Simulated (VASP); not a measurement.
A 63-atom supercell of BN (zinc blende) holds N vacancy in charge state +1. It is relaxed twice with PBE, with the total moment held at 0 and at 2 μB. The numbers are results of HSE06 screened hybrid, VASP's PBE PAW potentials (set 64) (plane waves; VASP), not measurements. Run with PREC = Normal, LREAL = Auto, ISYM = 0, NELECT = 250.0, EDIFF = 1E-5, 400 eV cut-off, 1×1×1 Γ-centred mesh, Gaussian smearing of 0.050 eV, potentials B N.

The cell is charged, with a uniform compensating background. The supercell is sampled at Γ alone, which is coarse: total energies, pressure and levels can be off, energies of defects by several tenths of an eV.

Question: Which spin state lies lower, and by how much?

Answer: The state with 0 μB lies lower, by 3.79 eV.

The cell is a supercell with a defect, built from BN (zinc blende). The cell's shape and the atoms' positions in each spin state come from PBE; the HSE06 energies are taken at these fixed positions.
